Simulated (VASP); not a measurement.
# H8CO6 in VASP: notebook

Runs on H8CO6. Level: PBE+D3(BJ). Tasks: single point, molecular dynamics.

Program: VASP 6.6.1. These are calculated values, not measurements. Logs are shortened: lines on timing, memory, paths and dates and some standing lists are left out, and cuts for length are marked.

### 1 The cell of the first run

The cell holds a disordered packing, 15 atoms: a = 6.230 Å, b = 6.230 Å, c = 6.230 Å, α = 90.00°, β = 90.00°, γ = 90.00°.

### 2 Single point, PBE+D3(BJ)

The input, INCAR:

```
PREC     = Accurate       # precision mode
ENCUT    = 520            # plane-wave cutoff, eV
EDIFF    = 1E-6           # SCF threshold, eV
ISMEAR   = -1             # smearing method
SIGMA    = 0.05           # smearing width, eV
LREAL    = F              # projectors in reciprocal space
LASPH    = T              # aspherical terms in the spheres
NELM     = 120            # most SCF steps
ALGO     = Normal         # electronic algorithm
ISIF     = 2              # what is computed and relaxed
LWAVE    = F              # write WAVECAR
LCHARG   = F              # write CHGCAR
GGA      = PE             # functional
IVDW     = 12             # dispersion correction
NBANDS   = 37             # bands
GGA_COMPAT= F
```

The input, KPOINTS:

```
regular mesh
0
Gamma
  1 1 1
```

The input, POSCAR:

```
H8CO6
1.0
    6.2299620000      0.0000000000      0.0000000000
    0.0000000000      6.2299620000      0.0000000000
    0.0000000000      0.0000000000      6.2299620000
O H C
6 8 1
Direct
    0.4128436096      0.7028774814      0.4114150295
    0.0124238318      1.2358181318      0.5770019143
    0.7689292487      0.7772439061      0.6615610175
    0.2635008047      0.0622636222      0.2213657162
   -0.2205631431      0.3438544248      0.9704393061
    0.1264534198      0.4922341420      1.0150623712
    0.3375462001      0.5732298207      0.3377227662
    0.3975144632      0.7998925194      0.2813500307
    0.0132424564      1.3882749205      0.5138073073
   -0.0969989865      1.2587235685      0.6891053268
    0.6486395904      0.6787360822      0.6205816344
    0.6830539255      0.9028305470      0.6507102291
    0.2642552234      0.0345427468      0.0656504807
    0.1236604653      0.0482346441      0.2725217265
   -0.0582186537      0.4251229783      1.0138264086
```

Potentials or basis: VASP PAW PBE potentials, release 64 (O, H, C).

Launch:

```console
cat potpaw_PBE.64/O/POTCAR potpaw_PBE.64/H/POTCAR potpaw_PBE.64/C/POTCAR > POTCAR
mpirun -np 1 vasp_gam > vasp.out
```

OUTCAR:

```text
PREC = Accurate
   ENCUT = 520
   EDIFF = 1E-6
   ISMEAR = -1
   LREAL = F
   LASPH = T
   NELM = 120
   ISIF = 2
   GGA = PE
   IVDW = 12
 IVDW          = 12

 ion  position               nearest neighbor table
   1  0.413  0.703  0.411-   8 1.02   7 1.04
   2  0.012  0.236  0.577-  10 0.99   9 1.03
   3  0.769  0.777  0.662-  12 0.95  11 1.00
   4  0.264  0.062  0.221-  14 0.93  13 0.99
   5  0.779  0.344  0.970-  15 1.16
   6  0.126  0.492  0.015-  15 1.22
   7  0.338  0.573  0.338-   1 1.04
   8  0.398  0.800  0.281-   1 1.02
   9  0.013  0.388  0.514-   2 1.03
  10  0.903  0.259  0.689-   2 0.99
  11  0.649  0.679  0.621-   3 1.00
  12  0.683  0.903  0.651-   3 0.95
  13  0.264  0.035  0.066-   4 0.99
  14  0.124  0.048  0.273-   4 0.93
  15  0.942  0.425  0.014-   5 1.16   6 1.22

  LATTYP: Found a simple cubic cell.
 ALAT       =     6.2299620000

  Lattice vectors:

 A1 = (   6.2299620000,   0.0000000000,   0.0000000000)
 A2 = (   0.0000000000,   6.2299620000,   0.0000000000)
 A3 = (   0.0000000000,   0.0000000000,   6.2299620000)

Analysis of symmetry for initial positions (statically):
=====================================================================
 Subroutine PRICEL returns:
 Original cell was already a primitive cell.

 Routine SETGRP: Setting up the symmetry group for a
 simple cubic supercell.

 Subroutine GETGRP returns: Found  1 space group operations
 (whereof  1 operations were pure point group operations)
 out of a pool of 48 trial point group operations.

The static configuration has the point symmetry C_1 .

Analysis of symmetry for dynamics (positions and initial velocities):
=====================================================================
 Subroutine PRICEL returns:
 Original cell was already a primitive cell.

 Routine SETGRP: Setting up the symmetry group for a
 simple cubic supercell.

 Subroutine GETGRP returns: Found  1 space group operations
 (whereof  1 operations were pure point group operations)
 out of a pool of 48 trial point group operations.

The dynamic configuration has the point symmetry C_1 .

 Subroutine INISYM returns: Found  1 space group operations
 (whereof  1 operations are pure point group operations),
 and found     1 'primitive' translations

----------------------------------------------------------------------------------------

                                     Primitive cell

  volume of cell :     241.7999

  direct lattice vectors                    reciprocal lattice vectors
     6.229962000  0.000000000  0.000000000     0.160514623  0.000000000  0.000000000
     0.000000000  6.229962000  0.000000000     0.000000000  0.160514623  0.000000000
     0.000000000  0.000000000  6.229962000     0.000000000  0.000000000  0.160514623

  length of vectors
     6.229962000  6.229962000  6.229962000     0.160514623  0.160514623  0.160514623

  position of ions in fractional coordinates (direct lattice)
     0.412843610  0.702877481  0.411415029
     0.012423832  0.235818132  0.577001914
     0.768929249  0.777243906  0.661561017
     0.263500805  0.062263622  0.221365716
     0.779436857  0.343854425  0.970439306
     0.126453420  0.492234142  0.015062371
     0.337546200  0.573229821  0.337722766
     0.397514463  0.799892519  0.281350031
     0.013242456  0.388274921  0.513807307
     0.903001014  0.258723569  0.689105327
     0.648639590  0.678736082  0.620581634
     0.683053925  0.902830547  0.650710229
     0.264255223  0.034542747  0.065650481
     0.123660465  0.048234644  0.272521727
     0.941781346  0.425122978  0.013826409

  ion indices of the primitive-cell ions
   primitive index   ion index
                 1           1
                 2           2
                 3           3
                 4           4
                 5           5
                 6           6
                 7           7
                 8           8
                 9           9
                10          10
                11          11
                12          12
                13          13
                14          14
                15          15

----------------------------------------------------------------------------------------

 KPOINTS: regular mesh

Automatic generation of k-mesh.
 Grid dimensions read from file:
 generate k-points for:    1    1    1

 Generating k-lattice:

  Cartesian coordinates                     Fractional coordinates (reciprocal lattice)
     0.160514623  0.000000000  0.000000000     1.000000000  0.000000000  0.000000000
     0.000000000  0.160514623  0.000000000     0.000000000  1.000000000  0.000000000
     0.000000000  0.000000000  0.160514623     0.000000000  0.000000000  1.000000000

  Length of vectors
     0.160514623  0.160514623  0.160514623

  Shift w.r.t. Gamma in fractional coordinates (k-lattice)
     0.000000000  0.000000000  0.000000000

 Subroutine IBZKPT returns following result:
 ===========================================

 Found      1 irreducible k-points:

 Following reciprocal coordinates:
            Coordinates               Weight
  0.000000  0.000000  0.000000      1.000000
   k-points           NKPTS =      1   k-points in BZ     NKDIM =      1   number of bands    NBANDS=     37
   number of dos      NEDOS =    301   number of ions     NIONS =     15
   total plane-waves  NPLWV = 110592
   dimension x,y,z NGX =    48 NGY =   48 NGZ =   48
   dimension x,y,z NGXF=    96 NGYF=   96 NGZF=   96
   ions per type =               6   8   1
   NGX,Y,Z   is equivalent  to a cutoff of  12.81, 12.81, 12.81 a.u.
   NGXF,Y,Z  is equivalent  to a cutoff of  25.62, 25.62, 25.62 a.u.
 SYSTEM =  unknown system
   PREC   = accura    normal or accurate (medium, high low for compatibility)
   ISTART =      0    job   : 0-new  1-cont  2-samecut
   ICHARG =      2    charge: 1-file 2-atom 10-const
   ISPIN  =      1    spin polarized calculation?
   LNONCOLLINEAR =      F non collinear calculations
   LSORBIT =      F    spin-orbit coupling
   LASPH  =      T    aspherical Exc in radial PAW
   ENCUT  =  520.0 eV  38.22 Ry    6.18 a.u.  11.58 11.58 11.58*2*pi/ulx,y,z
   NELM   =    120;   NELMIN=  2; NELMDL= -5     # of ELM steps
   EDIFF  = 0.1E-05   stopping-criterion for ELM
   LREAL  =      F    real-space projection
   EDIFFG = 0.1E-04   stopping-criterion for IOM
   NSW    =      0    number of steps for IOM
   IBRION =     -1    ionic relax: 0-MD 1-quasi-New 2-CG
   NFREE  =      0    steps in history (QN), initial steepest desc. (CG)
   ISIF   =      2    stress and relaxation
   ISYM   =      2    0-nonsym 1-usesym 2-fastsym
   POTIM  = 0.5000    time-step for ionic-motion
   TEBEG  =    0.0;   TEEND  =   0.0 temperature during run
   PSTRESS=    0.0 pullay stress
   NELECT =      48.0000    total number of electrons
   NUPDOWN=      -1.0000    fix difference up-down
   EMIN   =  10.00;   EMAX   =-10.00  energy-range for DOS
   EFERMI =   0.00;   METHOD = LEGACY
   ISMEAR =    -1;   SIGMA  =   0.05  broadening in eV -4-tet -1-fermi 0-gaus
   EFERMI_NEDOS =   21; number of points for ismear=-14 and -15
   IALGO  =     38    algorithm
   IMIX   =      4    mixing-type and parameters
     AMIX     =   0.40;   BMIX     =  1.00
     AMIX_MAG =   1.60;   BMIX_MAG =  1.00
  volume/ion in A,a.u.               =      16.12       108.78
  Fermi-wavevector in a.u.,A,eV,Ry     =   0.955000  1.804688 12.408842  0.912024
  Thomas-Fermi vector in A             =   2.083797
   LORBIT       =      0    0 simple, 1 ext, 2 COOP (PROOUT), +10 PAW based schemes
   GGA     = PE    functional components
   LHFCALC =     F    Hartree Fock is set to
   AEXX    =    0.0000 exact exchange contribution
   IVDW    =    12    specifies the selected vdW correction
   LEPSILON=     F    determine dielectric tensor
   LRPA    =     F    only Hartree local field effects (RPA)
 non-spin polarized calculation
  energy-cutoff  :      520.00
  volume of cell :      241.80
 maximum number of plane-waves:      3310
 NGX is ok and might be reduce to    48
   NGX = 23   NGY = 23   NGZ = 23

 number of electron      47.9999994 magnetization

 Free energy of the ion-electron system (eV)
  ---------------------------------------------------
  ext. energy  EPLUGINS =         0.00000000
  ---------------------------------------------------
  free energy    TOTEN  =       -79.71339032 eV

  energy without entropy =      -79.71339032  energy(sigma->0) =      -79.71339032

 E-fermi :  -2.9056     XC(G=0):  -5.7013

 val. band max:       -4.1195808112   @ k =   0.0000   0.0000   0.0000
 cond. band min:      -0.5288064107   @ k =   0.0000   0.0000   0.0000
 fundamental gap:      3.5907744005
 Fermi energy:        -2.9055773295

 k-point     1 :       0.0000    0.0000    0.0000
  band No.  band energies     occupation
      1     -27.1437      2.00000
      2     -25.4231      2.00000
      3     -23.2761      2.00000
      4     -22.7148      2.00000
      5     -22.4402      2.00000
      6     -21.9489      2.00000
[... 28 lines left out ...]
     35       5.9444      0.00000
     36       6.3096      0.00000
 [bands above 36 left out]

------------------------ aborting loop because EDIFF is reached ----------------------------------------

 Edisp (eV)   -0.39737

 E8    (eV) :    -0.0864

  FORCE on cell =-STRESS in cart. coord.  units (eV):
  Direction    XX          YY          ZZ          XY          YZ          ZX
  --------------------------------------------------------------------------------------
  -------------------------------------------------------------------------------------
  Total      -1.98154    -2.04970    -2.28680    -1.66402    -0.57786    -0.51219
  in kB     -13.12978   -13.58143   -15.15247   -11.02585    -3.82893    -3.39383
  external pressure =      -13.95 kB  Pullay stress =        0.00 kB

 VOLUME and BASIS-vectors are now :
 -----------------------------------------------------------------------------
  energy-cutoff  :      520.00
  volume of cell :      241.80
      direct lattice vectors                 reciprocal lattice vectors
     6.229962000  0.000000000  0.000000000     0.160514623  0.000000000  0.000000000
     0.000000000  6.229962000  0.000000000     0.000000000  0.160514623  0.000000000
     0.000000000  0.000000000  6.229962000     0.000000000  0.000000000  0.160514623

 POSITION                                       TOTAL-FORCE (eV/Angst)
 -----------------------------------------------------------------------------------
      2.57200      4.37890      2.56310        -1.457460     -1.957249     -2.732968
      0.07740      1.46914      3.59470        -0.530831      2.317795     -0.600761
      4.79040      4.84220      4.12150        -0.495073     -1.697395      0.117330
      1.64160      0.38790      1.37910         2.540610      0.181457     -1.808854
      4.85586      2.14220      6.04580        -1.584983     -0.425059      0.501990
      0.78780      3.06660      0.09384        -3.774255     -0.797052      0.873270
      2.10290      3.57120      2.10400         1.200685      1.430806      1.505710
      2.47650      4.98330      1.75280         0.213316      0.103278      1.614639
      0.08250      2.41894      3.20100         0.264047     -1.850788      0.695745
      5.62566      1.61184      4.29310         0.254707     -0.523778     -0.443803
      4.04100      4.22850      3.86620         0.841675      0.194743     -0.061692
      4.25540      5.62460      4.05390        -0.209539      1.488322     -0.062493
      1.64630      0.21520      0.40900        -0.310539      0.264446      0.573893
      0.77040      0.30050      1.69780        -2.239457     -0.321067      0.925286
      5.86726      2.64850      0.08614         5.287096      1.591541     -1.097292
 -----------------------------------------------------------------------------------
    total drift:                               -0.000535     -0.000218     -0.000656

  FREE ENERGIE OF THE ION-ELECTRON SYSTEM (eV)
  ---------------------------------------------------
  free  energy   TOTEN  =       -80.1107647352 eV

  energy  without entropy=      -80.1107647351  energy(sigma->0) =      -80.11076474
```

It took 16 s on 1 thread of Intel Xeon Platinum 8488C (Sapphire Rapids), shared host; peak memory 0.33 GiB.

What came out:

- Free energy: -80.1108 eV
- Pressure: -1.4 GPa
- Largest force: 5.629 eV/Å
- Dispersion energy per atom: -0.026 eV

Forces on the atoms (eV/Å):
```
O   -1.457 -1.957 -2.733
O   -0.531  2.318 -0.601
O   -0.495 -1.697  0.117
O    2.541  0.181 -1.809
O   -1.585 -0.425  0.502
O   -3.774 -0.797  0.873
H    1.201  1.431  1.506
H    0.213  0.103  1.615
H    0.264 -1.851  0.696
H    0.255 -0.524 -0.444
H    0.842  0.195 -0.062
H   -0.210  1.488 -0.062
H   -0.311  0.264  0.574
H   -2.239 -0.321  0.925
C    5.287  1.592 -1.097
```

Caveat: the k points lie up to 1.01 Å⁻¹ apart, too coarse for converged energies, forces and pressures; the atoms stand as in a frame of molecular dynamics.

(Part 1 of 2 ends here.)
